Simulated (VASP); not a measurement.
# TaO2 (R-3m) in VASP: further runs, part 2 of 3

VASP 6.6.1. Earlier steps stand in the parts before.

### Step 3. Single point, LDA+U, collinear spin, ferromagnetic start

Input file INCAR:

```
SYSTEM = TaO2
  ALGO = Normal
  EDIFF = 1E-7
  ENCUT = 520
  GGA = CA
  ISIF = 2
  ISMEAR = 0
  ISPIN = 2
  LASPH = .True.
  LCHARG = .False.
  LDAU = .True.
  LDAUJ = 0 0
  LDAUL = 2 -1
  LDAUPRINT = 1
  LDAUTYPE = 2
  LDAUU = 8 0
  LMAXMIX = 4
  LORBIT = 11
  LREAL = .False.
  LWAVE = .False.
  MAGMOM = 0.5 0 0
  NBANDS = 22
  NELM = 100
  PREC = Accurate
  SIGMA = 0.05
```

Input file KPOINTS:

```
k-points
0
Gamma
  7 7 7
  0 0 0
```

Input file POSCAR:

```
TaO2
1.0
    1.5280424400      0.8822157100      4.6198478000
   -1.5280424400      0.8822157100      4.6198478000
    0.0000000000     -1.7644314300      4.6198478000
Ta O
1 2
Direct
    0.0000000000      0.0000000000      0.0000000000
    0.2520000000      0.2520000000      0.2520000000
    0.7480000000      0.7480000000      0.7480000000
```

Potentials or basis: VASP PAW LDA potentials, release 64 (Ta_pv, O).

Command:

```sh
$ cat potpaw_LDA.64/Ta_pv/POTCAR potpaw_LDA.64/O/POTCAR > POTCAR
$ mpirun -np 1 vasp_std > vasp.out
```

OUTCAR:

```text
SYSTEM = TaO2
   EDIFF = 1E-7
   ENCUT = 520
   GGA = CA
   ISIF = 2
   ISMEAR = 0
   ISPIN = 2
   LASPH = .True.
   LORBIT = 11
   LREAL = .False.
   NELM = 100
   PREC = Accurate

 ion  position               nearest neighbor table
   1  0.000  0.000  0.000-   3 2.09   3 2.09   2 2.09   2 2.09   3 2.09   2 2.09
   2  0.252  0.252  0.252-   1 2.09   1 2.09   1 2.09
   3  0.748  0.748  0.748-   1 2.09   1 2.09   1 2.09

  LATTYP: Found a trigonal (rhomboedric) cell.
 ALAT       =     4.9453222294
 COS(alpha) =     0.8090535280

  Lattice vectors:

 A1 = (   1.5280424400,   0.8822157100,   4.6198478000)
 A2 = (  -1.5280424400,   0.8822157100,   4.6198478000)
 A3 = (   0.0000000000,  -1.7644314300,   4.6198478000)

Analysis of symmetry for initial positions (statically):
=====================================================================
 Subroutine PRICEL returns:
 Original cell was already a primitive cell.

 Routine SETGRP: Setting up the symmetry group for a
 trigonal (rhombohedral) supercell.

 Subroutine GETGRP returns: Found 12 space group operations
 (whereof 12 operations were pure point group operations)
 out of a pool of 12 trial point group operations.

The static configuration has the point symmetry D_3d.

Analysis of symmetry for dynamics (positions and initial velocities):
=====================================================================
 Subroutine PRICEL returns:
 Original cell was already a primitive cell.

 Routine SETGRP: Setting up the symmetry group for a
 trigonal (rhombohedral) supercell.

 Subroutine GETGRP returns: Found 12 space group operations
 (whereof 12 operations were pure point group operations)
 out of a pool of 12 trial point group operations.

The dynamic configuration has the point symmetry D_3d.
[... 200 lines left out ...]
  o =  0.3986  v =  0.6089  0.0000 -0.0000 -0.7933 -0.0000  0.0000  0.0000  0.0000  0.0000  0.0000      0.0000  0.0000  0.0000  0.0000  0.0000  0.0000  0.0000  0.0000  0.0000  0.0000

 number of electron      23.0000001 magnetization       0.9999787

 Free energy of the ion-electron system (eV)
  ---------------------------------------------------
  ext. energy  EPLUGINS =         0.00000000
  ---------------------------------------------------
  free energy    TOTEN  =       -24.71958050 eV

  energy without entropy =      -24.71868455  energy(sigma->0) =      -24.71913252

 E-fermi :   5.2984     XC(G=0): -11.5532

 val. band max:        5.2913122718   @ k =   0.4286   0.2857   0.2857
 cond. band min:       5.5288980234   @ k =  -0.4286   0.4286   0.2857
 fundamental gap:      0.2375857516
 Fermi energy:         5.2983569218

 spin component 1

 k-point     1 :       0.0000    0.0000    0.0000
  band No.  band energies     occupation
      1     -32.6829      1.00000
      2     -32.3183      1.00000
      3     -32.3183      1.00000
      4     -15.9144      1.00000
      5     -13.7915      1.00000
      6      -3.1299      1.00000
[... 1193 lines left out ...]
     21      18.6975      0.00000
     22      20.1857      0.00000

 [... further k-points ...]

------------------------ aborting loop because EDIFF is reached ----------------------------------------

  FORCE on cell =-STRESS in cart. coord.  units (eV):
  Direction    XX          YY          ZZ          XY          YZ          ZX
  --------------------------------------------------------------------------------------
  -------------------------------------------------------------------------------------
  Total        2.3242008      2.3242008     -1.4397717      0.0000000      0.0000000      0.0000000
  in kB       99.6540841     99.6540839    -61.7326746      0.0000000      0.0000000      0.0000000
  external PRESSURE =      45.8584978 kB  Pullay stress =       0.0000000 kB

 VOLUME and BASIS-vectors are now :
 -----------------------------------------------------------------------------
  energy-cutoff  :      520.00
  volume of cell :       37.37
      direct lattice vectors                 reciprocal lattice vectors
     1.528042440  0.882215710  4.619847800     0.327216043  0.188918270  0.072152449
    -1.528042440  0.882215710  4.619847800    -0.327216043  0.188918270  0.072152449
     0.000000000 -1.764431430  4.619847800     0.000000000 -0.377836541  0.072152449

 POSITION                                       TOTAL-FORCE (eV/Angst)
 -----------------------------------------------------------------------------------
      0.00000      0.00000      0.00000         0.000000      0.000000      0.000000
      0.00000     -0.00000      3.49260        -0.000000     -0.000000      0.662496
      0.00000     -0.00000     10.36694        -0.000000      0.000000     -0.662496
 -----------------------------------------------------------------------------------
    total drift:                               -0.000000      0.000000     -0.000000

  FREE ENERGIE OF THE ION-ELECTRON SYSTEM (eV)
  ---------------------------------------------------
  free  energy   TOTEN  =       -24.7195804994 eV

  energy  without entropy=      -24.7186845469  energy(sigma->0) =      -24.71913252

 total charge

# of ion       s       p       d       tot
------------------------------------------
    1        0.329   6.287   1.987   8.602
    2        1.560   3.476   0.000   5.036
    3        1.560   3.476   0.000   5.036
--------------------------------------------------
tot          3.449  13.239   1.987  18.675

 magnetization (x)

# of ion       s       p       d       tot
------------------------------------------
    1        0.012   0.003   0.701   0.715
    2        0.001   0.034   0.000   0.034
    3        0.001   0.034   0.000   0.034
--------------------------------------------------
tot          0.014   0.070   0.701   0.784
```

OSZICAR:

```text
N       E                     dE             d eps       ncg     rms          rms(c)
DAV:   1     0.168511792838E+03    0.16851E+03   -0.12171E+04  3872   0.102E+03
DAV:   2    -0.232009185285E+02   -0.19171E+03   -0.18460E+03  4488   0.307E+02
DAV:   3    -0.306217162701E+02   -0.74208E+01   -0.73736E+01  4678   0.587E+01
[... 12 lines left out ...]
DAV:  16    -0.247195779578E+02   -0.15274E-05   -0.16625E-05  4466   0.174E-02    0.640E-03
DAV:  17    -0.247195792694E+02   -0.13116E-05   -0.94121E-07  4370   0.506E-03    0.419E-03
DAV:  18    -0.247195803958E+02   -0.11264E-05   -0.80777E-07  4178   0.420E-03    0.184E-03
DAV:  19    -0.247195804961E+02   -0.10038E-06   -0.20604E-07  3576   0.261E-03    0.465E-04
DAV:  20    -0.247195804994E+02   -0.33108E-08   -0.10869E-08  1996   0.739E-04
   1 F= -.24719580E+02 E0= -.24719133E+02  d E =-.895953E-03  mag=     1.0000
```

It took 2.1 min on 1 thread of Intel Xeon Platinum 8488C (Sapphire Rapids), shared host; peak memory 0.24 GiB.

What came out:

```
Free energy                                           : -24.7196 eV
Pressure                                              : 4.6 GPa
Largest force                                         : 0.662 eV/Å
Band gap on the k mesh                                : none (metal or under the smearing width)
Net moment                                            : 1.00 μB per cell
Site moments                                          : Ta +0.71; O +0.03 μB
Valence electrons inside the program's atomic spheres : Ta 8.60; O 5.04
```

Forces in eV/Å, atoms in the order of the input:
```
Ta   0.000  0.000  0.000
O    0.000  0.000  0.662
O    0.000  0.000 -0.662
```

Levels at points of the mesh, in eV from the Fermi level:
Spin up:
| k point | band 8 | band 9 | band 10 | band 11 | band 12 | band 13 | band 14 | band 15 | band 16 | band 17 |
| --- | --- | --- | --- | --- | --- | --- | --- | --- | --- | --- |
| (0.00, 0.00, 0.00) | -7.05 | -4.14 | -4.14 | -3.73 | -0.64 | -0.64 | 1.71 | 2.53 | 5.44 | 5.44 |
Spin down:
```tsv
k point	band 7	band 8	band 9	band 10	band 11	band 12	band 13	band 14	band 15	band 16
(0.00, 0.00, 0.00)	-6.81	-6.81	-4.04	-4.04	-3.61	1.96	1.96	2.01	3.19	5.79
```

Eigenvalues of the final occupation matrices:
```csv
site,spin,trace,eigenvalues
site 1 d,1,1.37,0.13 0.22 0.22 0.40 0.40
site 1 d,2,0.66,0.07 0.08 0.08 0.22 0.22
```

The run has no spin-orbit coupling, so splittings on Ta are missing. The state reached can hang on the start; a lower one may exist.

(Part 2 of 3 ends here.)
